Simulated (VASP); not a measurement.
# GaF3 (Pm-3n) in VASP: single point with PBE

Aim: the single point of GaF3 with PBE.

All numbers are computed with VASP 6.6.1; they aren't measurements. Logs are shortened: lines on timing, memory, paths and dates and some standing lists are left out, and cuts for length are marked.

### 1 The cell of the first run

The structure is cubic, space group Pm-3n (No. 223). The conventional cell has a = 4.515 Å, b = 4.515 Å, c = 4.515 Å, α = 90.00°, β = 90.00°, γ = 90.00°. F (site symmetry -4m2) has 10 F at 2.26 to 2.76 Å and 4 Ga at 2.52 Å within 3.0 Å. Within 3.3 Å of Ga (site symmetry m-3) lie 12 F at 2.52 Å.

### 2 Single point, PBE

Contents of POSCAR:

```
GaF3
1.0
    4.5150960000      0.0000000000      0.0000000000
    0.0000000000      4.5150960000      0.0000000000
    0.0000000000      0.0000000000      4.5150960000
F Ga
6 2
Direct
    0.2500000000      0.0000000000      0.5000000000
    0.5000000000      0.7500000000      0.0000000000
    0.7500000000      0.0000000000      0.5000000000
    0.5000000000      0.2500000000      0.0000000000
    0.0000000000      0.5000000000      0.7500000000
    0.0000000000      0.5000000000      0.2500000000
    0.0000000000      0.0000000000      0.0000000000
    0.5000000000      0.5000000000      0.5000000000
```

Contents of INCAR.step1:

```
SYSTEM = GaF3
  PREC = Accurate
  ENCUT = 520
  EDIFF = 1E-6
  ISMEAR = -1
  SIGMA = 0.1
  LREAL = .FALSE.
  LASPH = .TRUE.
  NELM = 120
  ALGO = Normal
  ISIF = 2
  LWAVE = .FALSE.
  LCHARG = .TRUE.
  GGA = PE
  NBANDS = 44
  GGA_COMPAT = .FALSE.
  NEDOS = 2001
  LORBIT = 11
```

Contents of KPOINTS.step1:

```
Automatic mesh
0
G
  8 8 8
  0 0 0
```

Contents of INCAR.step2:

```
SYSTEM = GaF3
  PREC = Accurate
  ENCUT = 520
  EDIFF = 1E-6
  ISMEAR = -5
  SIGMA = 0.1
  LREAL = .FALSE.
  LASPH = .TRUE.
  NELM = 120
  ALGO = Normal
  ISIF = 2
  LWAVE = .FALSE.
  LCHARG = .FALSE.
  GGA = PE
  LORBIT = 11
  NBANDS = 44
  NEDOS = 2001
  ICHARG = 11
  GGA_COMPAT = .FALSE.
```

Contents of KPOINTS.step2:

```
Automatic mesh
0
G
  12 12 12
  0 0 0
```

Potentials or basis: VASP PAW PBE potentials, release 64 (F, Ga_d).

Run with:

```sh
cat potpaw_PBE.64/F/POTCAR potpaw_PBE.64/Ga_d/POTCAR > POTCAR
cp INCAR.step1 INCAR
cp KPOINTS.step1 KPOINTS
mpirun -np 1 vasp_std > vasp.out
cp INCAR.step2 INCAR
cp KPOINTS.step2 KPOINTS
mpirun -np 1 vasp_std > vasp.out
```

OUTCAR:

```text
SYSTEM = GaF3
   PREC = Accurate
   ENCUT = 520
   EDIFF = 1E-6
   ISMEAR = -5
   LREAL = .FALSE.
   LASPH = .TRUE.
   NELM = 120
   ISIF = 2
   GGA = PE
   LORBIT = 11
   ICHARG = 11

 ion  position               nearest neighbor table
   1  0.250  0.000  0.500-
   2  0.500  0.750  0.000-
   3  0.750  0.000  0.500-
   4  0.500  0.250  0.000-
   5  0.000  0.500  0.750-
   6  0.000  0.500  0.250-
   7  0.000  0.000  0.000-
   8  0.500  0.500  0.500-

  LATTYP: Found a simple cubic cell.
 ALAT       =     4.5150960000

  Lattice vectors:

 A1 = (   4.5150960000,   0.0000000000,   0.0000000000)
 A2 = (   0.0000000000,   4.5150960000,   0.0000000000)
 A3 = (   0.0000000000,   0.0000000000,   4.5150960000)

Analysis of symmetry for initial positions (statically):
=====================================================================
 Subroutine PRICEL returns:
 Original cell was already a primitive cell.

 Routine SETGRP: Setting up the symmetry group for a
 simple cubic supercell.

 Subroutine GETGRP returns: Found 48 space group operations
 (whereof 24 operations were pure point group operations)
 out of a pool of 48 trial point group operations.

The static configuration has the point symmetry T_h .
 The point group associated with its full space group is O_h .

Analysis of symmetry for dynamics (positions and initial velocities):
=====================================================================
 Subroutine PRICEL returns:
 Original cell was already a primitive cell.

 Routine SETGRP: Setting up the symmetry group for a
 simple cubic supercell.

 Subroutine GETGRP returns: Found 48 space group operations
 (whereof 24 operations were pure point group operations)
 out of a pool of 48 trial point group operations.

The dynamic configuration has the point symmetry T_h .
 The point group associated with its full space group is O_h .

 Subroutine INISYM returns: Found 48 space group operations
 (whereof 24 operations are pure point group operations),
 and found     1 'primitive' translations

----------------------------------------------------------------------------------------

                                     Primitive cell

  volume of cell :      92.0452

  direct lattice vectors                    reciprocal lattice vectors
     4.515096000  0.000000000  0.000000000     0.221479233  0.000000000  0.000000000
     0.000000000  4.515096000  0.000000000     0.000000000  0.221479233  0.000000000
     0.000000000  0.000000000  4.515096000     0.000000000  0.000000000  0.221479233

  length of vectors
     4.515096000  4.515096000  4.515096000     0.221479233  0.221479233  0.221479233

  position of ions in fractional coordinates (direct lattice)
     0.250000000  0.000000000  0.500000000
     0.500000000  0.750000000  0.000000000
     0.750000000  0.000000000  0.500000000
     0.500000000  0.250000000  0.000000000
     0.000000000  0.500000000  0.750000000
     0.000000000  0.500000000  0.250000000
     0.000000000  0.000000000  0.000000000
     0.500000000  0.500000000  0.500000000

  ion indices of the primitive-cell ions
   primitive index   ion index
                 1           1
                 2           2
                 3           3
                 4           4
                 5           5
                 6           6
                 7           7
                 8           8

----------------------------------------------------------------------------------------

 KPOINTS: Automatic mesh

Automatic generation of k-mesh.
 Grid dimensions read from file:
 generate k-points for:   12   12   12

 Generating k-lattice:

  Cartesian coordinates                     Fractional coordinates (reciprocal lattice)
     0.018456603  0.000000000  0.000000000     0.083333333  0.000000000  0.000000000
     0.000000000  0.018456603  0.000000000     0.000000000  0.083333333  0.000000000
     0.000000000  0.000000000  0.018456603     0.000000000  0.000000000  0.083333333

  Length of vectors
     0.018456603  0.018456603  0.018456603

  Shift w.r.t. Gamma in fractional coordinates (k-lattice)
     0.000000000  0.000000000  0.000000000

 TETIRR: Found    854 inequivalent tetrahedra from    10368

 Subroutine IBZKPT returns following result:
 ===========================================

 Found     84 irreducible k-points:

 Following reciprocal coordinates:
            Coordinates               Weight
  0.000000  0.000000  0.000000      1.000000
  0.083333  0.000000  0.000000      6.000000
  0.166667  0.000000  0.000000      6.000000
  0.250000  0.000000  0.000000      6.000000
  0.333333  0.000000  0.000000      6.000000
  0.416667  0.000000  0.000000      6.000000
[... 16 lines left out ...]
  0.333333  0.333333  0.000000     12.000000
  0.416667  0.333333  0.000000     24.000000
 [... further k-points ...]
   k-points           NKPTS =     84   k-points in BZ     NKDIM =     84   number of bands    NBANDS=     44
   number of dos      NEDOS =   2001   number of ions     NIONS =      8
   total plane-waves  NPLWV =  46656
   dimension x,y,z NGX =    36 NGY =   36 NGZ =   36
   dimension x,y,z NGXF=    72 NGYF=   72 NGZF=   72
   ions per type =               6   2
   NGX,Y,Z   is equivalent  to a cutoff of  13.26, 13.26, 13.26 a.u.
   NGXF,Y,Z  is equivalent  to a cutoff of  26.51, 26.51, 26.51 a.u.
 SYSTEM =  GaF3
   PREC   = accura    normal or accurate (medium, high low for compatibility)
   ISTART =      0    job   : 0-new  1-cont  2-samecut
   ICHARG =     11    charge: 1-file 2-atom 10-const
   ISPIN  =      1    spin polarized calculation?
   LNONCOLLINEAR =      F non collinear calculations
   LSORBIT =      F    spin-orbit coupling
   LASPH  =      T    aspherical Exc in radial PAW
   ENCUT  =  520.0 eV  38.22 Ry    6.18 a.u.   8.40  8.40  8.40*2*pi/ulx,y,z
   NELM   =    120;   NELMIN=  2; NELMDL=  0     # of ELM steps
   EDIFF  = 0.1E-05   stopping-criterion for ELM
   LREAL  =      F    real-space projection
   EDIFFG = 0.1E-04   stopping-criterion for IOM
   NSW    =      0    number of steps for IOM
   IBRION =     -1    ionic relax: 0-MD 1-quasi-New 2-CG
   NFREE  =      0    steps in history (QN), initial steepest desc. (CG)
   ISIF   =      2    stress and relaxation
   ISYM   =      2    0-nonsym 1-usesym 2-fastsym
   POTIM  = 0.5000    time-step for ionic-motion
   TEBEG  =    0.0;   TEEND  =   0.0 temperature during run
   PSTRESS=    0.0 pullay stress
   NELECT =      68.0000    total number of electrons
   NUPDOWN=      -1.0000    fix difference up-down
   EMIN   =  10.00;   EMAX   =-10.00  energy-range for DOS
   EFERMI =   0.00;   METHOD = LEGACY
   ISMEAR =    -5;   SIGMA  =   0.10  broadening in eV -4-tet -1-fermi 0-gaus
   EFERMI_NEDOS =   21; number of points for ismear=-14 and -15
   IALGO  =     38    algorithm
   IMIX   =      4    mixing-type and parameters
     AMIX     =   0.40;   BMIX     =  1.00
     AMIX_MAG =   1.60;   BMIX_MAG =  1.00
  volume/ion in A,a.u.               =      11.51        77.64
  Fermi-wavevector in a.u.,A,eV,Ry     =   1.479940  2.796681 29.799790  2.190223
  Thomas-Fermi vector in A             =   2.594036
   LORBIT       =     11    0 simple, 1 ext, 2 COOP (PROOUT), +10 PAW based schemes
   GGA     = PE    functional components
   LHFCALC =     F    Hartree Fock is set to
   AEXX    =    0.0000 exact exchange contribution
   IVDW    =     0    specifies the selected vdW correction
   LEPSILON=     F    determine dielectric tensor
   LRPA    =     F    only Hartree local field effects (RPA)
 non-spin polarized calculation
 Fermi weights with tetrahedron method with Bloechl corrections
  energy-cutoff  :      520.00
  volume of cell :       92.05
 maximum number of plane-waves:      2517
 NGX is ok and might be reduce to    36

 number of electron      68.0000082 magnetization

 Free energy of the ion-electron system (eV)
  ---------------------------------------------------
  ext. energy  EPLUGINS =         0.00000000
  ---------------------------------------------------
  free energy    TOTEN  =       -27.40083191 eV

  energy without entropy =      -27.40083191  energy(sigma->0) =      -27.40083191

 E-fermi :   1.1083     XC(G=0): -10.7295

 val. band max:        1.1164547303   @ k =   0.5000   0.5000   0.0000
 cond. band min:       1.1047551853   @ k =   0.1667   0.0833   0.0000
 fundamental gap:     -0.0116995449
 Fermi energy:         1.1082986485

 k-point     1 :       0.0000    0.0000    0.0000
  band No.  band energies     occupation
      1     -20.9097      2.00000
      2     -20.0980      2.00000
      3     -20.0980      2.00000
      4     -19.3151      2.00000
      5     -19.3151      2.00000
      6     -19.3151      2.00000
[... 36 lines left out ...]
     43      16.5681      0.00000
     44      16.6114      0.00000

 k-point     2 :       0.0833    0.0000    0.0000
  band No.  band energies     occupation
      1     -20.8952      2.00000
      2     -20.1102      2.00000
      3     -20.0868      2.00000
      4     -19.3317      2.00000
      5     -19.3151      2.00000
      6     -19.3151      2.00000
[... 36 lines left out ...]
     43      16.5938      0.00000
     44      16.7364      0.00000

 k-point     3 :       0.1667    0.0000    0.0000
  band No.  band energies     occupation
      1     -20.8526      2.00000
      2     -20.1468      2.00000
      3     -20.0543      2.00000
      4     -19.3800      2.00000
      5     -19.3158      2.00000
      6     -19.3158      2.00000
[... 36 lines left out ...]
     43      16.6706      0.00000
     44      16.9093      0.00000

 k-point     4 :       0.2500    0.0000    0.0000
  band No.  band energies     occupation
      1     -20.7852      2.00000
      2     -20.2065      2.00000
      3     -20.0016      2.00000
      4     -19.4542      2.00000
      5     -19.3168      2.00000
      6     -19.3168      2.00000
[... 882 lines left out ...]
     43      15.6713      0.00000
     44      16.2466      0.00000

 k-point    23 :       0.3333    0.3333    0.0000
  band No.  band energies     occupation
      1     -20.5142      2.00000
      2     -20.2176      2.00000
      3     -19.9595      2.00000
      4     -19.6321      2.00000
      5     -19.4972      2.00000
      6     -19.3206      2.00000
[... 36 lines left out ...]
     43      15.5638      0.00000
     44      16.0571      0.00000

 k-point    24 :       0.4167    0.3333    0.0000
  band No.  band energies     occupation
      1     -20.4386      2.00000
      2     -20.2439      2.00000
      3     -19.9104      2.00000
      4     -19.7208      2.00000
      5     -19.5174      2.00000
      6     -19.3217      2.00000
[... 36 lines left out ...]
     43      15.2865      0.00000
     44      15.9515      0.00000

 [... further k-points ...]
[... 5 lines left out ...]
  --------------------------------------------------------------------------------------
  -------------------------------------------------------------------------------------
  Total       -9.6621700     -9.6621700     -9.6621700     -0.0000000     -0.0000000      0.0000000
  in kB     -168.1838511   -168.1838511   -168.1838511     -0.0000000     -0.0000000      0.0000000
  external PRESSURE =    -168.1838511 kB  Pullay stress =       0.0000000 kB

 VOLUME and BASIS-vectors are now :
 -----------------------------------------------------------------------------
  energy-cutoff  :      520.00
  volume of cell :       92.05
      direct lattice vectors                 reciprocal lattice vectors
     4.515096000  0.000000000  0.000000000     0.221479233  0.000000000  0.000000000
     0.000000000  4.515096000  0.000000000     0.000000000  0.221479233  0.000000000
     0.000000000  0.000000000  4.515096000     0.000000000  0.000000000  0.221479233

 POSITION                                       TOTAL-FORCE (eV/Angst)
 -----------------------------------------------------------------------------------
      1.12877      0.00000      2.25755         0.000000     -0.000000     -0.000000
      2.25755      3.38632      0.00000        -0.000000     -0.000000      0.000000
      3.38632      0.00000      2.25755        -0.000000      0.000000      0.000000
      2.25755      1.12877      0.00000        -0.000000     -0.000000     -0.000000
      0.00000      2.25755      3.38632         0.000000      0.000000      0.000000
      0.00000      2.25755      1.12877         0.000000      0.000000     -0.000000
      0.00000      0.00000      0.00000        -0.000000     -0.000000     -0.000000
      2.25755      2.25755      2.25755        -0.000000     -0.000000     -0.000000
 -----------------------------------------------------------------------------------
    total drift:                                0.000000      0.000000      0.000000

  FREE ENERGIE OF THE ION-ELECTRON SYSTEM (eV)
  ---------------------------------------------------
  free  energy   TOTEN  =       -27.4008319103 eV

  energy  without entropy=      -27.4008319103  energy(sigma->0) =      -27.40083191

 total charge

# of ion       s       p       d       tot
------------------------------------------
    1        1.752   4.244   0.000   5.996
    2        1.752   4.244   0.000   5.996
    3        1.752   4.244   0.000   5.996
    4        1.752   4.244   0.000   5.996
    5        1.752   4.244   0.000   5.996
    6        1.752   4.244   0.000   5.996
    7        0.616   0.232   9.990  10.838
    8        0.616   0.232   9.990  10.838
--------------------------------------------------
tot         11.746  25.928  19.980  57.653
```

Wall time 7.8 min (1 thread of Oxide Virtual Turin-like, shared host); peak memory 0.34 GiB.

Results:

```
Valence electrons inside the program's atomic spheres : F 6.00; Ga 10.84
```
